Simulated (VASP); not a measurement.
Calculation: PBE GGA with D3 dispersion (Becke-Johnson damping), VASP's PBE PAW potentials (set 64) (plane waves; VASP).

A VASP calculation is set up with these files.

File POSCAR:
```
Na2S
4.5489720
  0.0000000000   0.7071068018   0.7071068018
  0.7071068018   0.0000000000   0.7071068018
  0.7071068018   0.7071068018   0.0000000000
Na S
2 1
Cart
  0.3535534009   0.3535534009   0.3535534009
  1.0606602027   1.0606602027   1.0606602027
  0.0000000000   0.7071068018   0.7071068018
```

File KPOINTS:
```
Automatic mesh
0
Gamma
7 7 7
0 0 0
```

### INCAR
```
! general
SYSTEM  =  Na2S
PREC    =  Accurate
ENCUT   =  520
LREAL   =  F
LASPH   =  T

! electronic loop
EDIFF   =  1E-7
NELM    =  100
ALGO    =  Normal

! smearing
ISMEAR  =  -5

! functional
GGA     =  PE
IVDW    =  12

! ions
ISIF    =  2

! output
LWAVE   =  F
LCHARG  =  T
LORBIT  =  11
NEDOS   =  601

! other
LEFG    =  T
```

POTCAR, in this order: Na_pv S (PBE.64 set). Program: vasp_std.

Output

### OSZICAR
```
       N       E                     dE             d eps       ncg     rms          rms(c)
DAV:   1     0.149070155470E+03    0.14907E+03   -0.10752E+04   560   0.153E+03
DAV:   2     0.744233022470E+00   -0.14833E+03   -0.14655E+03   608   0.377E+02
DAV:   3    -0.105809671977E+02   -0.11325E+02   -0.11283E+02   692   0.101E+02
DAV:   4    -0.107860055073E+02   -0.20504E+00   -0.20491E+00   650   0.150E+01
DAV:   5    -0.107906132726E+02   -0.46078E-02   -0.46076E-02   732   0.222E+00    0.376E+00
DAV:   6    -0.999504786826E+01    0.79557E+00   -0.17266E+00   660   0.681E+00    0.308E+00
DAV:   7    -0.993942562227E+01    0.55622E-01   -0.25109E-01   626   0.259E+00    0.200E+00
DAV:   8    -0.994806593241E+01   -0.86403E-02   -0.16707E-02   572   0.129E+00    0.528E-01
DAV:   9    -0.994815398632E+01   -0.88054E-04   -0.89604E-04   752   0.273E-01    0.318E-01
DAV:  10    -0.994968434717E+01   -0.15304E-02   -0.22515E-03   560   0.314E-01    0.748E-02
DAV:  11    -0.994973962161E+01   -0.55274E-04   -0.12000E-04   620   0.118E-01    0.350E-02
DAV:  12    -0.994974740297E+01   -0.77814E-05   -0.38069E-05   584   0.378E-02    0.223E-02
DAV:  13    -0.994974616484E+01    0.12381E-05   -0.54346E-06   722   0.109E-02    0.140E-03
DAV:  14    -0.994974618278E+01   -0.17939E-07   -0.27587E-07   560   0.374E-03
   1 F= -.10692733E+02 E0= -.10692733E+02  d E =0.000000E+00
```

OUTCAR:
```
------------------------ aborting loop because EDIFF is reached ----------------------------------------
 Edisp (eV)   -0.74299
  FORCE on cell =-STRESS in cart. coord.  units (eV):
  Direction    XX          YY          ZZ          XY          YZ          ZX
  --------------------------------------------------------------------------------------
  Total       0.05782     0.05782     0.05782     0.00000     0.00000    -0.00000
  in kB       1.39173     1.39173     1.39173     0.00000     0.00000    -0.00000
  external pressure =        1.39 kB  Pullay stress =        0.00 kB
  volume of cell :       66.56
      direct lattice vectors                 reciprocal lattice vectors
     0.000000000  3.216609042  3.216609042    -0.155443199  0.155443199  0.155443199
     3.216609042  0.000000000  3.216609042     0.155443199 -0.155443199  0.155443199
     3.216609042  3.216609042  0.000000000     0.155443199  0.155443199 -0.155443199
 POSITION                                       TOTAL-FORCE (eV/Angst)
 -----------------------------------------------------------------------------------
      1.60830      1.60830      1.60830        -0.000000      0.000000      0.000000
      4.82491      4.82491      4.82491         0.000000     -0.000000     -0.000000
      0.00000      0.00000      0.00000         0.000000      0.000000      0.000000
 -----------------------------------------------------------------------------------
    total drift:                                0.000000      0.000000      0.000000
  FREE ENERGIE OF THE ION-ELECTRON SYSTEM (eV)
  ---------------------------------------------------
  free  energy   TOTEN  =       -10.6927327170 eV

  energy  without entropy=      -10.6927327170  energy(sigma->0) =      -10.69273272

 total charge

# of ion       s       p       d       tot
------------------------------------------
    1        0.071   5.992   0.000   6.063
    2        0.071   5.992   0.000   6.063
    3        1.310   2.450   0.000   3.760
--------------------------------------------------
tot          1.451  14.435   0.000  15.886

 Electric field gradients after diagonalization (V/A^2)
 (convention: |V_zz| > |V_xx| > |V_yy|)
----------------------------------------------------------------------
 ion       V_xx      V_yy      V_zz     asymmetry (V_yy - V_xx)/ V_zz
----------------------------------------------------------------------
   1      -0.003    -0.003     0.007       0.000
   2      -0.003    -0.003     0.007       0.000
   3      -0.000    -0.000     0.001       0.000
```
(Selected blocks of OUTCAR.)

OUTCAR:
```
 val. band max:        0.4070236131   @ k =   0.0000   0.0000   0.0000

 cond. band min:       3.0608089035   @ k =   0.0000   0.0000   0.0000


 Fermi energy:         0.4135340779

 k-point     1 :       0.0000    0.0000    0.0000
  band No.  band energies     occupation
      1     -21.7321      2.00000
      2     -21.7321      2.00000
      3     -21.7321      2.00000
      4     -21.6694      2.00000
      5     -21.6694      2.00000
      6     -21.6694      2.00000
      7      -9.8056      2.00000
      8       0.4070      2.00000
      9       0.4070      2.00000
     10       0.4070      2.00000
     11       3.0608      0.00000
     12       8.3221      0.00000
     13       8.3221      0.00000
     14       8.3221      0.00000

 k-point     2 :       0.1429    0.0000    0.0000
  band No.  band energies     occupation
      1     -21.7302      2.00000
      2     -21.7293      2.00000
      3     -21.7292      2.00000
      4     -21.6743      2.00000
      5     -21.6727      2.00000
      6     -21.6727      2.00000
      7      -9.7548      2.00000
      8      -0.0723      2.00000
      9       0.3805      2.00000
     10       0.3805      2.00000
     11       3.6740      0.00000
     12       8.0530      0.00000
     13       8.4235      0.00000
     14       8.4235      0.00000

 k-point     3 :       0.2857    0.0000    0.0000
  band No.  band energies     occupation
      1     -21.7246      2.00000
      2     -21.7210      2.00000
      3     -21.7210      2.00000
      4     -21.6866      2.00000
      5     -21.6819      2.00000
      6     -21.6818      2.00000
      7      -9.6372      2.00000
      8      -0.8079      2.00000
      9       0.3234      2.00000
     10       0.3234      2.00000
     11       4.6889      0.00000
     12       7.5315      0.00000
     13       8.0814      0.00000
     14       8.0814      0.00000

 k-point     4 :       0.4286    0.0000    0.0000
  band No.  band energies     occupation
...
```

The compound is Na2S in the antifluorite structure. It was relaxed first.
